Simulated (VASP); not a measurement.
Level of theory: PBE GGA, VASP's PBE PAW potentials (set 64) (plane waves; VASP).

Input for VASP

File POSCAR:
```
Li2S
5.7096730
  0.0000000000   0.5000000175   0.5000000175
  0.5000000175   0.0000000000   0.5000000175
  0.5000000175   0.5000000175   0.0000000000
Li S
2 1
Cartesian
  0.2500000087   0.2500000087   0.2500000087
  0.7500000262   0.7500000262   0.7500000262
  0.5000000175   0.0000000000   0.5000000175
```

File KPOINTS:
```
Automatic mesh
0
Gamma
6 6 6
0 0 0
```

INCAR:
```
# general
SYSTEM = Li2S
PREC   = Accurate
ENCUT  = 520
LREAL  = .False.
LASPH  = .True.

# electronic loop
EDIFF  = 1E-6
NELM   = 100
ALGO   = Normal

# smearing
ISMEAR = 0
SIGMA  = 0.05

# functional
GGA    = PE

# output
LWAVE  = .False.
LCHARG = .True.
```

POTCAR, in this order: Li_sv S (PBE.64 set). Program: vasp_std.

The run wrote:

File OUTCAR:
```
 ion  position               nearest neighbor table
   1  0.250  0.250  0.250-   3 2.47   3 2.47   3 2.47   3 2.47
   2  0.750  0.750  0.750-   3 2.47   3 2.47   3 2.47   3 2.47
   3  0.000  0.000  0.000-   2 2.47   2 2.47   2 2.47   1 2.47   1 2.47   1 2.47   2 2.47   1 2.47
  LATTYP: Found a face centered cubic cell.
 ALAT       =     5.7096731994
 Subroutine PRICEL returns:
 Original cell was already a primitive cell.
 Subroutine GETGRP returns: Found 48 space group operations
The static configuration has the point symmetry O_h .
The dynamic configuration has the point symmetry O_h .
 Subroutine INISYM returns: Found 48 space group operations
 Subroutine IBZKPT returns following result:
 Found     16 irreducible k-points:

 Following reciprocal coordinates:
            Coordinates               Weight
  0.000000  0.000000  0.000000      1.000000
  0.166667  0.000000  0.000000      8.000000
  0.333333  0.000000  0.000000      8.000000
  0.500000  0.000000  0.000000      4.000000
  0.166667  0.166667  0.000000      6.000000
  0.333333  0.166667  0.000000     24.000000
  0.500000  0.166667  0.000000     24.000000
 -0.333333  0.166667  0.000000     24.000000
...
```

**OSZICAR**
```
       N       E                     dE             d eps       ncg     rms          rms(c)
DAV:   1     0.417035751581E+02    0.41704E+02   -0.58331E+03   320   0.119E+03
DAV:   2    -0.575807583156E+01   -0.47462E+02   -0.44845E+02   384   0.196E+02
DAV:   3    -0.120972969624E+02   -0.63392E+01   -0.63244E+01   586   0.581E+01
DAV:   4    -0.122933631807E+02   -0.19607E+00   -0.19589E+00   456   0.132E+01
DAV:   5    -0.123003302632E+02   -0.69671E-02   -0.69667E-02   504   0.201E+00    0.385E+00
DAV:   6    -0.119992344181E+02    0.30110E+00   -0.67300E-01   342   0.370E+00    0.294E+00
DAV:   7    -0.119846252511E+02    0.14609E-01   -0.19184E-01   456   0.219E+00    0.177E+00
DAV:   8    -0.119958158485E+02   -0.11191E-01   -0.33706E-02   422   0.127E+00    0.544E-01
DAV:   9    -0.119951654462E+02    0.65040E-03   -0.23911E-03   440   0.284E-01    0.212E-01
DAV:  10    -0.119957902625E+02   -0.62482E-03   -0.13954E-03   356   0.234E-01    0.120E-01
DAV:  11    -0.119957870767E+02    0.31859E-05   -0.63011E-05   464   0.638E-02    0.323E-02
DAV:  12    -0.119957941353E+02   -0.70586E-05   -0.10760E-05   360   0.245E-02    0.301E-03
DAV:  13    -0.119957938480E+02    0.28735E-06   -0.11724E-06   412   0.825E-03
   1 F= -.11995794E+02 E0= -.11995794E+02  d E =-.378758E-15
```

OUTCAR:
```
------------------------ aborting loop because EDIFF is reached ----------------------------------------
  FORCE on cell =-STRESS in cart. coord.  units (eV):
  Direction    XX          YY          ZZ          XY          YZ          ZX
  --------------------------------------------------------------------------------------
  Total       -0.0493896     -0.0493896     -0.0493896      0.0000000      0.0000000      0.0000000
  in kB       -1.7004829     -1.7004829     -1.7004829      0.0000000      0.0000000      0.0000000
  external PRESSURE =      -1.7004829 kB  Pullay stress =       0.0000000 kB
  volume of cell :       46.53
      direct lattice vectors                 reciprocal lattice vectors
     0.000000000  2.854836600  2.854836600    -0.175141372  0.175141372  0.175141372
     2.854836600  0.000000000  2.854836600     0.175141372 -0.175141372  0.175141372
     2.854836600  2.854836600  0.000000000     0.175141372  0.175141372 -0.175141372
 POSITION                                       TOTAL-FORCE (eV/Angst)
 -----------------------------------------------------------------------------------
      1.42742      1.42742      1.42742        -0.000000     -0.000000     -0.000000
      4.28225      4.28225      4.28225         0.000000      0.000000      0.000000
      0.00000      0.00000      0.00000        -0.000000     -0.000000     -0.000000
 -----------------------------------------------------------------------------------
    total drift:                                0.000000     -0.000000      0.000000
  FREE ENERGIE OF THE ION-ELECTRON SYSTEM (eV)
  ---------------------------------------------------
  free  energy   TOTEN  =       -11.9957938480 eV

  energy  without entropy=      -11.9957938480  energy(sigma->0) =      -11.99579385
```
(Selected blocks of OUTCAR.)

OUTCAR:
```
 val. band max:        1.4273524479   @ k =   0.0000   0.0000   0.0000

 cond. band min:       4.8196854184   @ k =   0.5000   0.5000   0.0000


 Fermi energy:         1.6903390558

 k-point     1 :       0.0000    0.0000    0.0000
  band No.  band energies     occupation
      1     -42.7654      2.00000
      2     -42.7237      2.00000
      3      -9.5792      2.00000
      4       1.4274      2.00000
      5       1.4274      2.00000
      6       1.4274      2.00000
      7       5.6722      0.00000
      8       7.6537      0.00000
      9       7.6537      0.00000
     10       7.6537      0.00000

 k-point     2 :       0.1667    0.0000    0.0000
  band No.  band energies     occupation
      1     -42.7625      2.00000
      2     -42.7264      2.00000
      3      -9.4825      2.00000
      4       0.4830      2.00000
      5       1.2823      2.00000
      6       1.2823      2.00000
      7       6.3348      0.00000
      8       8.0247      0.00000
      9       8.0247      0.00000
     10       8.2478      0.00000

 k-point     3 :       0.3333    0.0000    0.0000
  band No.  band energies     occupation
      1     -42.7545      2.00000
      2     -42.7336      2.00000
      3      -9.2700      2.00000
      4      -0.8667      2.00000
      5       1.0334      2.00000
      6       1.0334      2.00000
      7       7.1477      0.00000
      8       8.1761      0.00000
      9       8.1761      0.00000
     10       9.3507      0.00000

 k-point     4 :       0.5000    0.0000    0.0000
  band No.  band energies     occupation
      1     -42.7438      2.00000
      2     -42.7437      2.00000
      3      -9.1521      2.00000
      4      -1.4243      2.00000
      5       0.9247      2.00000
      6       0.9247      2.00000
      7       7.5119      0.00000
      8       7.9991      0.00000
      9       7.9991      0.00000
     10       9.8102      0.00000

 k-point     5 :       0.1667    0.1667    0.0000
...
```

The compound is Li2S in the antifluorite structure. It was relaxed first.
